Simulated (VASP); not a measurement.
These are LDA (Ceperley-Alder, Perdew-Zunger), VASP's LDA PAW potentials (set 64) (plane waves; VASP) values and carry that method's errors.

VASP input:

### KPOINTS
```
K-points
0
G
 9 9 9
```

### INCAR
```
! general
SYSTEM  = LaTl3
PREC    = Accurate
ENCUT   = 300
LREAL   = .False.
LASPH   = .True.

! electronic loop
EDIFF   = 1E-6
NELM    = 100
ALGO    = Normal
LMAXMIX = 6

! smearing
ISMEAR  = -1
SIGMA   = 0.136

! ions
ISIF    = 2

! output
LWAVE   = .False.
LCHARG  = .False.
```

POSCAR:
```
LaTl3
1
    4.9188250000     0.0000000000     0.0000000000
    0.0000000000     4.9188250000     0.0000000000
    0.0000000000     0.0000000000     4.9188250000
La Tl
1 3
Direct
  0.0000000000   0.0000000000   0.0000000000
  0.0000000000   0.5000000000   0.5000000000
  0.5000000000   0.0000000000   0.5000000000
  0.5000000000   0.5000000000   0.0000000000
```

POTCAR, in this order: La Tl_d (LDA.64 set). Program: vasp_std.

What VASP printed:

**OSZICAR**
```
       N       E                     dE             d eps       ncg     rms          rms(c)
DAV:   1     0.427982461762E+03    0.42798E+03   -0.15884E+04  2116   0.141E+03
DAV:   2     0.293692842494E+02   -0.39861E+03   -0.37167E+03  2880   0.328E+02
DAV:   3    -0.135040059083E+02   -0.42873E+02   -0.41558E+02  2738   0.151E+02
DAV:   4    -0.163120073561E+02   -0.28080E+01   -0.26228E+01  3826   0.252E+01
DAV:   5    -0.164434179865E+02   -0.13141E+00   -0.12950E+00  3116   0.427E+00    0.452E+00
DAV:   6    -0.160397161898E+02    0.40370E+00   -0.25942E+00  3022   0.838E+00    0.340E+00
DAV:   7    -0.160023254293E+02    0.37391E-01   -0.12697E-01  3252   0.269E+00    0.213E+00
DAV:   8    -0.159888169676E+02    0.13508E-01   -0.50262E-02  3034   0.124E+00    0.308E-01
DAV:   9    -0.159878963370E+02    0.92063E-03   -0.10870E-02  3490   0.627E-01    0.891E-02
DAV:  10    -0.159878047902E+02    0.91547E-04   -0.72976E-04  3458   0.143E-01    0.170E-02
DAV:  11    -0.159878128401E+02   -0.80499E-05   -0.79842E-05  2968   0.355E-02    0.713E-03
DAV:  12    -0.159878100692E+02    0.27709E-05   -0.37340E-05  2864   0.304E-02    0.247E-03
DAV:  13    -0.159878098610E+02    0.20819E-06   -0.22587E-06  1850   0.961E-03
   1 F= -.15987810E+02 E0= -.15909666E+02  d E =-.156287E+00
```

File OUTCAR:
```
------------------------ aborting loop because EDIFF is reached ----------------------------------------
  FORCE on cell =-STRESS in cart. coord.  units (eV):
  Direction    XX          YY          ZZ          XY          YZ          ZX
  --------------------------------------------------------------------------------------
  Total       -3.9902390     -3.9902390     -3.9902390      0.0000000      0.0000000      0.0000000
  in kB      -53.7186853    -53.7186853    -53.7186853      0.0000000      0.0000000      0.0000000
  external PRESSURE =     -53.7186853 kB  Pullay stress =       0.0000000 kB
  volume of cell :      119.01
      direct lattice vectors                 reciprocal lattice vectors
     4.918825000  0.000000000  0.000000000     0.203300585  0.000000000  0.000000000
     0.000000000  4.918825000  0.000000000     0.000000000  0.203300585  0.000000000
     0.000000000  0.000000000  4.918825000     0.000000000  0.000000000  0.203300585
 POSITION                                       TOTAL-FORCE (eV/Angst)
 -----------------------------------------------------------------------------------
      0.00000      0.00000      0.00000         0.000000      0.000000      0.000000
      0.00000      2.45941      2.45941         0.000000      0.000000      0.000000
      2.45941      0.00000      2.45941         0.000000      0.000000      0.000000
      2.45941      2.45941      0.00000         0.000000      0.000000      0.000000
 -----------------------------------------------------------------------------------
    total drift:                                0.000000      0.000000      0.000000
  FREE ENERGIE OF THE ION-ELECTRON SYSTEM (eV)
  ---------------------------------------------------
  free  energy   TOTEN  =       -15.9878098610 eV

  energy  without entropy=      -15.8315230242  energy(sigma->0) =      -15.90966644
```
(Selected blocks of OUTCAR.)

At this cut-off the stress carries a Pulay error, which pulls relaxed volumes low.

The structure comes from a computed database's LaTl3 entry (Pm-3m); how it stands against other phases isn't given here. The cell was not relaxed at this level.
